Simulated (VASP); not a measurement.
Output of a VASP run:

OSZICAR:
```
       N       E                     dE             d eps       ncg     rms          rms(c)
DAV:   1     0.359090614593E+03    0.35909E+03   -0.20120E+04  1852   0.262E+03
DAV:   2     0.176597188080E+02   -0.34143E+03   -0.33225E+03  1834   0.443E+02
DAV:   3    -0.160783707432E+02   -0.33738E+02   -0.32272E+02  2324   0.179E+02
DAV:   4    -0.171755414993E+02   -0.10972E+01   -0.10883E+01  2538   0.351E+01
DAV:   5    -0.171913336878E+02   -0.15792E-01   -0.15641E-01  2640   0.328E+00    0.151E+01
DAV:   6    -0.157768867556E+02    0.14144E+01   -0.27266E+01  2106   0.117E+02    0.751E+00
DAV:   7    -0.146081715155E+02    0.11687E+01   -0.70386E+00  2256   0.870E+01    0.468E+00
DAV:   8    -0.146077593302E+02    0.41219E-03   -0.47143E-01  2452   0.786E+00    0.318E+00
DAV:   9    -0.146142686255E+02   -0.65093E-02   -0.32959E-01  2800   0.138E+01    0.205E+00
DAV:  10    -0.145806658090E+02    0.33603E-01   -0.16504E-01  2962   0.111E+01    0.180E-01
DAV:  11    -0.145816820821E+02   -0.10163E-02   -0.15468E-02  2646   0.150E+00    0.231E-01
DAV:  12    -0.145815148511E+02    0.16723E-03   -0.34060E-04  2758   0.238E-01    0.943E-02
DAV:  13    -0.145814627702E+02    0.52081E-04   -0.22516E-04  2660   0.155E-01    0.213E-02
DAV:  14    -0.145814625110E+02    0.25914E-06   -0.16920E-05  2098   0.424E-02    0.117E-02
DAV:  15    -0.145814625138E+02   -0.27176E-08   -0.43405E-07  1004   0.115E-02
   1 F= -.14581463E+02 E0= -.14581263E+02  d E =-.145815E+02
```

### OUTCAR
```
------------------------ aborting loop because EDIFF is reached ----------------------------------------
  FORCE on cell =-STRESS in cart. coord.  units (eV):
  Direction    XX          YY          ZZ          XY          YZ          ZX
  --------------------------------------------------------------------------------------
  Total        0.0407826      0.0407826      0.0407826     -0.0000000     -0.0000000      0.0000000
  in kB        1.2055642      1.2055642      1.2055642     -0.0000000     -0.0000000      0.0000000
  external PRESSURE =       1.2055642 kB  Pullay stress =       0.0000000 kB
  volume of cell :       54.20
      direct lattice vectors                 reciprocal lattice vectors
     3.784411099  0.000000000  0.000000000     0.264241906  0.000000000  0.000000000
     0.000000000  3.784411099  0.000000000     0.000000000  0.264241906  0.000000000
     0.000000000  0.000000000  3.784411099     0.000000000  0.000000000  0.264241906
  FREE ENERGIE OF THE ION-ELECTRON SYSTEM (eV)
  ---------------------------------------------------
  free  energy   TOTEN  =       -14.5814625138 eV

  energy  without entropy=      -14.5808631248  energy(sigma->0) =      -14.58126272

 reached required accuracy - stopping structural energy minimisation
```
(Selected blocks of OUTCAR.)

**POSCAR**
```
Cu3Au
1
    3.7844110985    -0.0000000000     0.0000000000
    0.0000000000     3.7844110985    -0.0000000000
   -0.0000000000     0.0000000000     3.7844110985
Cu Au
3 1
Direct
  0.0000000000   0.5000000000   0.5000000000
  0.5000000000   0.0000000000   0.5000000000
  0.5000000000   0.5000000000   0.0000000000
  0.0000000000   0.0000000000   0.0000000000
```

Question: Reconstruct the remaining input files.

Answer: This is not unique; one that fits is the input of the run itself, PBE GGA, plane waves, VASP's PBE PAW potentials (set 64).

**KPOINTS**
```
Regular mesh
0
gamma
  8 8 8
0 0 0
```

**INCAR**
```
# general
SYSTEM =Cu3Au
PREC   =Accurate
ENCUT  =500
LREAL  =F
LASPH  =T

# electronic loop
EDIFF  =1E-6
NELM   =100
ALGO   =Normal
LMAXMIX=6

# smearing
ISMEAR =1
SIGMA  =0.1

# functional
GGA    =PE

# ions
IBRION =2
NSW    =40
ISIF   =3
EDIFFG =-0.02

# output
LWAVE  =F
LCHARG =F
```

POTCAR, in this order: Cu Au (PBE.64 set). Program: vasp_std.

The compound is Cu3Au in the L1_2 structure. It was relaxed first.
